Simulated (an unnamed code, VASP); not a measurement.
# InSe in two plane-wave programs, part 2 of 2

Wanted: the spread between two codes on one cell, functional and k mesh. The cell is taken from a series of runs on this material, whose earlier steps may have relaxed, scaled, displaced or heated it; both programs get it as it stands.

VASP 6.6.1 and the unnamed code.

So far: Set-up; VASP: single point, PBE; the unnamed code: single point, PBE; Comparison.

### 5. The unnamed code: single point, PBE, spin-orbit coupling

Level of this step: the unnamed code beside VASP: Kohn-Sham DFT, plane waves, PBE, spin-orbit coupling (unnamed code).

With cell and atoms fixed, the geometry can't cause a difference; cores, projectors, grids and the points listed under the comparison can.

The cell is taken from a series of runs on this material, whose earlier steps may have relaxed, scaled, displaced or heated it; both programs get it as it stands.

input.yaml reads:

```yaml
crystal:
  lattice:
    - [4.0285637739, 0.0, 0.0]
    - [-2.0142818869, 3.4888385689, 0.0]
    - [0.0, 0.0, 34.0]
  atoms:
    - { symbol: In, position: [0.3333333333, 0.6666666667, 0.541099152] }
    - { symbol: In, position: [0.3333333333, 0.6666666667, 0.458900848] }
    - { symbol: Se, position: [0.6666666667, 0.3333333333, 0.5791659631] }
    - { symbol: Se, position: [0.6666666667, 0.3333333333, 0.4208340369] }
  periodic: [true, true, false]
kpoints:
  mp_grid: { grid: [6, 6, 1] }
  band_path:
    path:
      - [0.0, 0.0, 0.0]
      - [0.5, 0.0, 0.0]
      - [0.3333333333, 0.3333333333, 0.0]
      - [0.1, 0.1, 0.0]
    npoints: 1
hamiltonian:
  xc: pbe
scf:
  occupations: { method: fixed }
  n_extra_bands: 10
magnetization:
  noncollinear: true
  spin_orbit: true
output:
  eigenvalues: true
  forces: true
  stress: true
```

Started as:

```console
$ dft run input.yaml --threads 4 --pin off --max-ram 17510MiB --backend cpu --events-out ev --progress --plain --runs-dir out
```

Numbers of over 12 decimals in the logs are rounded to 6 here.

The program printed:

```text
[...]
non-collinear run that drives no moment, with spin-orbit: no starting moment large enough to seed its density (crystal.atoms[].spin), no starting occupations that ask for one, no magnetisation constraint and no magnetic field, so the semilocal B_xc is pinned to zero
Crystal: 4 atoms, lattice volume = 477.870 Å³
[...]
k-point 1: bands = [... 54 lower, -6.6429, -6.6429, -5.9627, -5.9627, -3.4433, -3.4433, -2.4933, -2.4933, ... 6 higher]
  k-point 2: bands = [... 54 lower, -7.1097, -7.1097, -6.3106, -6.3106, -3.4748, -3.4748, -3.3391, -3.3391, ... 6 higher]
  k-point 6: bands = [... 54 lower, -7.2766, -7.2202, -7.0998, -7.0063, -3.4186, -3.3949, -2.9466, -2.8096, ... 6 higher]
  ° read free of the cell's end (the report's vacuum.weakly_bound_levels)
[key lines of the parts left out:]
SCF converged after 9 iterations
Magnetization: |M| = 0.0000 μB,  M = (+0.0000, +0.0000, +0.0000) μB
Free energy (F): -22140.094409 eV
Fermi energy:    -5.962679 eV
P = ½ c Tr σ = 1.0754 N/m
```

The job ended after 36 s (4 threads of Arm Neoverse V1, shared host; peak memory 2.6 GiB).

### 6. VASP: single point, PBE, spin-orbit coupling

The same cell, functional and mesh now go to VASP, with its own data sets.

INCAR reads:

```
SYSTEM = InSe
PREC = Accurate
ENCUT = 400
EDIFF = 1E-06
NELM = 200
ISMEAR = 0
SIGMA = 0.01
LREAL = .FALSE.
ALGO = Normal
GGA = PE
LNONCOLLINEAR = .TRUE.
MAGMOM = 0 0 0 0 0 0 0 0 0 0 0 0
NBANDS = 50
GGA_COMPAT = .FALSE.
LASPH = .TRUE.
LSORBIT = .TRUE.
LORBIT = 11
LWAVE = .FALSE.
LCHARG = .FALSE.
ISIF = 2
LDIPOL = .TRUE.
IDIPOL = 3
DIPOL = 0.5 0.5 0.5
LVHAR = .TRUE.
EFERMI = MIDGAP
NELMDL = -8
KPAR = 2
```

POSCAR reads:

```
InSe
1.0
    4.0285637739      0.0000000000      0.0000000000
   -2.0142818869      3.4888385689      0.0000000000
    0.0000000000      0.0000000000     34.0000000000
In Se
2 2
Direct
    0.3333333333      0.6666666667      0.5410991520
    0.3333333333      0.6666666667      0.4589008480
    0.6666666666      0.3333333334      0.5791659631
    0.6666666666      0.3333333334      0.4208340369
```

KPOINTS reads:

```
Automatic mesh
0
Gamma
6 6 1
0 0 0
```

PAW data sets: In_d and Se (PBE family, release 64).

Started as:

```console
$ mpirun -np 2 vasp_ncl
```

The program printed:

```text
[... set-up lines as in an earlier step ...]
 entering main loop
       N       E                     dE             d eps       ncg     rms          rms(c)
DAV:   1     0.281731422967E+03    0.28173E+03   -0.13100E+04  1264   0.955E+02
DAV:   2     0.199709027921E+02   -0.26176E+03   -0.25603E+03  1246   0.274E+02
DAV:   3    -0.135063693807E+02   -0.33477E+02   -0.33194E+02  1312   0.123E+02
DAV:   4    -0.147361444456E+02   -0.12298E+01   -0.12253E+01  1196   0.286E+01
[...]
DAV:  25    -0.143084902181E+02   -0.13478E-05   -0.60480E-09   662   0.513E-04    0.173E-04
DAV:  26    -0.143084923628E+02   -0.21447E-05   -0.53039E-08   716   0.605E-04    0.161E-04
DAV:  27    -0.143084927504E+02   -0.38754E-06   -0.38829E-09   716   0.357E-04
   1 F= -.14308493E+02 E0= -.14308493E+02  d E =0.000000E+00  mag=     0.0000    -0.0000     0.0000
```

From OUTCAR (step 6):

```text
  Total        0.9570945      0.9570945      0.5391136      0.0000000     -0.0000000      0.0000000
  in kB        3.2088941      3.2088941      1.8075104      0.0000000     -0.0000000      0.0000000
  external PRESSURE =       2.7417662 kB  Pullay stress =       0.0000000 kB

 POSITION                                       TOTAL-FORCE (eV/Angst)
 -----------------------------------------------------------------------------------
     -0.00000      2.32589     18.39737        -0.000000      0.000000      0.038926
     -0.00000      2.32589     15.60263        -0.000000     -0.000000     -0.038926
      2.01428      1.16295     19.69164         0.000000      0.000000      0.088137
      2.01428      1.16295     14.30836         0.000000     -0.000000     -0.088137
 -----------------------------------------------------------------------------------
    total drift:                                0.000001     -0.000000      0.000000

  FREE ENERGIE OF THE ION-ELECTRON SYSTEM (eV)
  ---------------------------------------------------
  free  energy   TOTEN  =       -14.3084927504 eV

  energy  without entropy=      -14.3084927504  energy(sigma->0) =      -14.30849275

 magnetization (x)
# of ion       s       p       d       tot
------------------------------------------
    1        0.000  -0.000  -0.000  -0.000
    2        0.000   0.000   0.000   0.000
    3        0.000   0.000   0.000   0.000
    4       -0.000  -0.000  -0.000  -0.000
--------------------------------------------------
tot          0.000   0.000  -0.000   0.000

 magnetization (y)
# of ion       s       p       d       tot
------------------------------------------
    1        0.000   0.000   0.000   0.000
    2        0.000   0.000   0.000   0.000
    3        0.000   0.000   0.000   0.000
    4        0.000   0.000   0.000   0.000
--------------------------------------------------
tot          0.000   0.000   0.000   0.000

 magnetization (z)
# of ion       s       p       d       tot
------------------------------------------
    1       -0.000  -0.000   0.000  -0.000
    2       -0.000  -0.000   0.000  -0.000
    3        0.000  -0.000   0.000  -0.000
    4        0.000  -0.000   0.000  -0.000
--------------------------------------------------
tot         -0.000  -0.000   0.000  -0.000

[... 1 part as in an earlier step ...]

[... 2 further parts left out ...]
[key lines of the parts left out:]
E-fermi :  -2.8871
```

### 7. Side by side

What differs besides the data sets and the points named for the pairs above, as far as they apply: spin-orbit coupling enters by fully relativistic files in the unnamed code and inside the spheres in VASP; fixed occupations in the unnamed code, narrow Gaussian smearing in VASP; the data sets hold 58 valence electrons in the unnamed code (on its fully relativistic PAW (standard-fr) files) and 38 in VASP. Total energies have different zeros and are not compared.

Both answers:

```
              quantity  unnamed  VASP  difference
gap on the k mesh (eV)   1.605  1.593      +0.013
```

Forces (eV/Å; atoms numbered as in POSCAR):

```
atom       unnamed x, y, z          VASP x, y, z
 In1   0.000, 0.000, 0.053   0.000, 0.000, 0.039
 In2  0.000, 0.000, -0.053  0.000, 0.000, -0.039
 Se3   0.000, 0.000, 0.070   0.000, 0.000, 0.088
 Se4  0.000, 0.000, -0.070  0.000, 0.000, -0.088
```

The forces differ by 9.3 meV/Å r.m.s., which is 23.6 % of the r.m.s. force of 0.039 eV/Å (both taken over all components). A gap on the mesh is an upper bound, since the band edges may lie between its points. Where the cell holds vacuum, a pressure given here is an average over it and none of the material.

### 8. Outcome

```json
{
 "r.m.s. force difference (single point, PBE)": "8.4 meV/Å",
 "r.m.s. force difference (single point, PBE, spin-orbit coupling)": "9.3 meV/Å"
}
```

What this shows: The r.m.s. force difference is 9.3 meV/Å (single point, PBE, spin-orbit coupling), within the 12 meV/Å picked in this series as the mark of a large difference. The data sets hold unlike numbers of valence electrons (58 in the unnamed code and 38 in VASP), so part of the differences may come from the potentials. Such differences can come from data sets, numerical settings and the points named under the comparisons, not from the functional's error against experiment.

[Lines on the potential files, build, host, timing and source positions are cut from VASP's logs without a mark.]

[Logs are printed without paths, hosts, clocks, repeated set-up lines and the standing remarks that a program may print on its own settings, such as how far it seeks lower states.]

[Hosts, paths, dates, database ids (printed as entryN), source tags and the programs' standing remarks are cut or masked in the printed files.]

[VASP runs that did not converge can be left out without a line of their own.]
